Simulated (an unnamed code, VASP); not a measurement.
# Cross-check of Ag2Os (Ag-Os-Ag stack, (111) layers) between VASP and the unnamed code, part 2 of 2

Wanted: the spread between two codes on one cell, functional and k mesh. Of the first pair: The structure shown is the start of the unnamed-code relaxation below; VASP solves that cell, so the two are compared at the walk's first step.

VASP 6.6.1 and the unnamed code.

So far. Step 3 (VASP: single point, PBE, start cell, pair 1): The run ends at a pressure of 4.45 GPa, with forces up to 1.7 eV/Å. Step 6 (VASP: single point, PBE, relaxed cell, pair 2): The run ends at a pressure of -0.07 GPa, with forces up to 0.0041 eV/Å.

### Step 7. Side by side

What differs besides the data sets and the points named for the pairs above, as far as they apply: the data sets hold 54 valence electrons in the unnamed code (on its PAW soft_1 files) and 30 in VASP. Total energies have different zeros and are not compared.

The largest component of a force difference here is 4 meV/Å. Where the cell holds vacuum, a pressure given here is an average over it and none of the material.

### Step 8. The unnamed code: relaxation, PBE

The two programs are compared at the cell with which this relaxation starts, whose forces are those of its first step.

The structure compared here is the start of the unnamed-code relaxation; VASP solves that cell, so the two are compared at the walk's first step.

The input, input.yaml:

```yaml
crystal:
  lattice:
    - [2.7437994899, 0.0, 0.0]
    - [-1.371899745, 2.3762000612, 0.0]
    - [0.0, 0.0, 32.6490652006]
  atoms:
    - { symbol: Ag, position: [0.0, 0.0, 0.1611820164] }
    - { symbol: Os, position: [0.3333333333, 0.6666666667, 0.2362170234] }
    - { symbol: Ag, position: [0.6666666667, 0.3333333333, 0.3112520305] }
  periodic: [true, true, false]
kpoints:
  mp_grid: { grid: [12, 12, 1] }
hamiltonian:
  xc: pbe
  pseudopotentials: { kind: paw, paw: { folder: soft_1 } }
scf:
  occupations: { method: gaussian, width: 0.1 }
output:
  forces: true
  stress: true
  eigenvalues: true
relax:
  adjacent_minimum: "off"
  f_tol: 0.005
  max_steps: 80
  cell: { stress_2d_tol: 0.02 }
```

Command:

```bash
dft run input.yaml --threads 4 --pin off --max-ram 12288MiB --backend cpu --events-out ev --progress --plain --runs-dir out
```

Numbers of over 12 decimals in the logs are rounded to 6 here.

Log:

```text
[...]
Crystal: 3 atoms, lattice volume = 212.866 Å³
Basis set: ecut = 420 eV, 4159 PW (Γ), exchange–correlation on 40×40×450 points (8 copies of the dense FFT grid, shifted against one another)
Bands: 33, of which v1, the nominal top of the filled ones, is band 27 counted from 1 (26 counted from 0)
Symmetry: 12 space group operations
[...]
k-points: 19 of 144
[...]
--- Relaxed structure (3 steps of the walk, 2 accepted, 1 SCFs on fresh bases) ---
[...]
cell:  # Å, volume = 212.8251 Å³
    - [2.743537, 2.8864620868072053e-11, 0]
    - [-1.371768, 2.375972, 0]
    - [0, 0, 32.6490652006]
  atoms:
    - { symbol: Ag, position: [-2.7165189019312093e-19, 0, 0.161004] }
    - { symbol: Os, position: [0.333333, 0.666667, 0.236217] }
    - { symbol: Ag, position: [0.666667, 0.333333, 0.311430] }
[key lines of the parts left out:]
SCF converged after 7 iterations
Free energy (F): -26564.806447 eV
Fermi energy:    -5.008266 eV
P = ½ c Tr σ = -0.0135 N/m
```

Elapsed: 12 s, on 4 threads of Arm Neoverse V1, shared host; peak memory 0.59 GiB.

### Step 9. VASP: single point, PBE, start cell, pair 3

The same cell, functional, mesh and smearing now go to VASP, with its own data sets.

The input, INCAR:

```
SYSTEM = Ag2Os
PREC = Accurate
ENCUT = 520
EDIFF = 1E-06
NELM = 120
ISMEAR = 0
SIGMA = 0.1
LREAL = .FALSE.
ALGO = Normal
GGA = PE
NBANDS = 21
LASPH = .TRUE.
LORBIT = 11
LWAVE = .FALSE.
LCHARG = .FALSE.
ISIF = 2
LDIPOL = .TRUE.
IDIPOL = 3
DIPOL = 0.5 0.5 0.236
LVHAR = .TRUE.
GGA_COMPAT = .FALSE.
NELMDL = -8
KPAR = 2
```

The input, POSCAR:

```
Ag2Os
1.0
    2.7437990000      0.0000000000      0.0000000000
   -1.3719000000      2.3762000000      0.0000000000
    0.0000000000      0.0000000000     32.6490650000
Ag Os
2 1
Direct
    0.0000000514      0.9999998597      0.1611820124
    0.6666667180      0.3333331931      0.3112520374
    0.3333333847      0.6666665264      0.2362170249
```

The input, KPOINTS:

```
Automatic mesh
0
Gamma
12 12 1
0 0 0
```

PAW data sets: Ag and Os (PBE family, release 64).

Command:

```bash
mpirun -np 2 vasp_std
```

Log:

```text
[... set-up lines as in an earlier step ...]
 entering main loop
       N       E                     dE             d eps       ncg     rms          rms(c)
DAV:   1     0.190421805497E+03    0.19042E+03   -0.11809E+04   798   0.112E+03
DAV:   2    -0.478908188526E+01   -0.19521E+03   -0.18394E+03  1085   0.261E+02
DAV:   3    -0.152310296589E+02   -0.10442E+02   -0.97661E+01   951   0.602E+01
DAV:   4    -0.154984218787E+02   -0.26739E+00   -0.26195E+00   914   0.101E+01
[...]
DAV:  22    -0.143690110649E+02   -0.65745E-05   -0.22134E-07   581   0.170E-03    0.379E-04
DAV:  23    -0.143690131946E+02   -0.21297E-05   -0.64359E-08   574   0.852E-04    0.181E-04
DAV:  24    -0.143690138981E+02   -0.70351E-06   -0.20215E-08   534   0.397E-04
   1 F= -.14369014E+02 E0= -.14359912E+02  d E =-.182030E-01
```

Hardware: 2 MPI ranks of Intel Xeon Platinum 8488C (Sapphire Rapids), shared host.

Parts of OUTCAR (step 9):

```text
  Total       -0.0647834     -0.0647834      0.0439351      0.0000000      0.0000000      0.0000000
  in kB       -0.4876052     -0.4876054      0.3306864      0.0000001      0.0000000      0.0000000
  external PRESSURE =      -0.2148414 kB  Pullay stress =       0.0000000 kB

 POSITION                                       TOTAL-FORCE (eV/Angst)
 -----------------------------------------------------------------------------------
     -1.37190      2.37620      5.26244        -0.000000      0.000000     -0.015545
      1.37190      0.79207     10.16209         0.000000     -0.000000      0.015545
      0.00000      1.58413      7.71227        -0.000000     -0.000000     -0.000000
 -----------------------------------------------------------------------------------
    total drift:                               -0.000184      0.000184     -0.000015

  FREE ENERGIE OF THE ION-ELECTRON SYSTEM (eV)
  ---------------------------------------------------
  free  energy   TOTEN  =       -14.3690138981 eV

  energy  without entropy=      -14.3508109431  energy(sigma->0) =      -14.35991242

[... 3 further parts left out ...]
[key lines of the parts left out:]
E-fermi :  -1.9417
```

The run ends at a pressure of -0.02 GPa, with forces up to 0.016 eV/Å.

### Step 10. Differences

What differs besides the data sets and the points named for the pairs above, as far as they apply: the data sets hold 54 valence electrons in the unnamed code (on its PAW soft_1 files) and 30 in VASP. Total energies have different zeros and are not compared.

The largest component of a force difference here is 4 meV/Å. Where the cell holds vacuum, a pressure given here is an average over it and none of the material.

### Step 11. Results

```
r.m.s. force difference (single point, PBE, start cell, pair 1)   : 0.34 % of the r.m.s. force
r.m.s. force difference (single point, PBE, relaxed cell, pair 2) : 1.9 meV/Å
r.m.s. force difference (single point, PBE, start cell, pair 3)   : 1.9 meV/Å
```

What this shows: The r.m.s. force difference is 1.9 meV/Å (single point, PBE, start cell, pair 3), within the 12 meV/Å picked in this series as the mark of a large difference. The data sets hold unlike numbers of valence electrons (54 in the unnamed code and 30 in VASP), so part of the differences may come from the potentials. 2 further pairs of this series are not shown here. Such differences can come from data sets, numerical settings and the points named under the comparisons, not from the functional's error against experiment.

[Lines on the potential files, build, host, timing and source positions are cut from VASP's logs without a mark.]

[Logs are printed without paths, hosts, clocks, repeated set-up lines and the standing remarks that a program may print on its own settings, such as how far it seeks lower states.]

[Hosts, paths, dates, database ids (printed as entryN), source tags and the programs' standing remarks are cut or masked in the printed files.]

[VASP runs that did not converge can be left out without a line of their own.]
